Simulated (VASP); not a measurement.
Output of a VASP run:

OSZICAR:
```
       N       E                     dE             d eps       ncg     rms          rms(c)
DAV:   1     0.106499389928E+03    0.10650E+03   -0.10179E+04  1012   0.126E+03
DAV:   2     0.221360861541E+01   -0.10429E+03   -0.10163E+03  1238   0.259E+02
DAV:   3    -0.180143951966E+01   -0.40150E+01   -0.40086E+01  1094   0.471E+01
DAV:   4    -0.182968756956E+01   -0.28248E-01   -0.28246E-01  1208   0.472E+00
DAV:   5    -0.183009162001E+01   -0.40405E-03   -0.40405E-03  1148   0.543E-01    0.310E+00
DAV:   6    -0.142179822068E+01    0.40829E+00   -0.84944E-01  1118   0.541E+00    0.194E+00
DAV:   7    -0.139770276104E+01    0.24095E-01   -0.16374E-01   998   0.214E+00    0.122E+00
DAV:   8    -0.139753908384E+01    0.16368E-03   -0.24277E-02  1040   0.125E+00    0.213E-01
DAV:   9    -0.139698450115E+01    0.55458E-03   -0.23590E-03  1198   0.285E-01    0.105E-01
DAV:  10    -0.139719682688E+01   -0.21233E-03   -0.64048E-04  1004   0.165E-01    0.315E-02
DAV:  11    -0.139719541700E+01    0.14099E-05   -0.27704E-05  1154   0.438E-02    0.863E-03
DAV:  12    -0.139719584786E+01   -0.43086E-06   -0.27930E-06  1072   0.132E-02    0.324E-03
DAV:  13    -0.139719619267E+01   -0.34481E-06   -0.54307E-07  1010   0.630E-03    0.135E-03
DAV:  14    -0.139719615436E+01    0.38314E-07   -0.93749E-08   664   0.199E-03
   1 F= -.13971962E+01 E0= -.13971962E+01  d E =0.000000E+00
```

### OUTCAR
```
------------------------ aborting loop because EDIFF is reached ----------------------------------------
  FORCE on cell =-STRESS in cart. coord.  units (eV):
  Direction    XX          YY          ZZ          XY          YZ          ZX
  --------------------------------------------------------------------------------------
  Total       -0.0158662     -0.0158662     -0.0158662     -0.0000000      0.0000000      0.0000000
  in kB       -0.4502904     -0.4502904     -0.4502904     -0.0000000      0.0000000      0.0000000
  external PRESSURE =      -0.4502904 kB  Pullay stress =       0.0000000 kB
  volume of cell :       56.45
      direct lattice vectors                 reciprocal lattice vectors
     3.836160714  0.000000000  0.000000000     0.260677295  0.000000000  0.000000000
     0.000000000  3.836160714  0.000000000     0.000000000  0.260677295  0.000000000
     0.000000000  0.000000000  3.836160714     0.000000000  0.000000000  0.260677295
  FREE ENERGIE OF THE ION-ELECTRON SYSTEM (eV)
  ---------------------------------------------------
  free  energy   TOTEN  =        -1.3971961544 eV

  energy  without entropy=       -1.3971961544  energy(sigma->0) =       -1.39719615

 total charge

# of ion       s       p       d       tot
------------------------------------------
    1        1.309   0.121   9.663  11.094
    2        1.615   3.498   0.000   5.113
--------------------------------------------------
tot          2.924   3.619   9.663  16.207
```
(Selected blocks of OUTCAR.)

POSCAR:
```
TlCl
1
    3.8361607140    -0.0000000000    -0.0000000000
    0.0000000000     3.8361607140    -0.0000000000
   -0.0000000000     0.0000000000     3.8361607140
Tl Cl
1 1
Direct
  0.0000000000   0.0000000000   0.0000000000
  0.5000000000   0.5000000000   0.5000000000
```

### Question
Write an INCAR and KPOINTS that could have produced this output.

### Answer
Several could match; the one computed here: the input of the run itself, optB88-vdW, plane waves, VASP's PBE PAW potentials (set 64).

**INCAR**
```
! general
SYSTEM    =  TlCl
PREC      =  Accurate
ENCUT     =  520
LREAL     =  .FALSE.
LASPH     =  .TRUE.

! electronic loop
EDIFF     =  1E-7
NELM      =  100
ALGO      =  Normal
LMAXMIX   =  4

! smearing
ISMEAR    =  -5

! functional
GGA       =  BO
LUSE_VDW  =  .TRUE.
AGGAC     =  0.0
PARAM1    =  0.1833333333
PARAM2    =  0.22

! ions
ISIF      =  2

! output
LWAVE     =  .FALSE.
LCHARG    =  .TRUE.
LORBIT    =  11
NEDOS     =  601
```

KPOINTS:
```
Automatic
0
gamma
  8 8 8
0 0 0
```

POTCAR, in this order: Tl_d Cl (PBE.64 set). Program: vasp_std.

The compound is TlCl in the CsCl type structure. It was relaxed first.
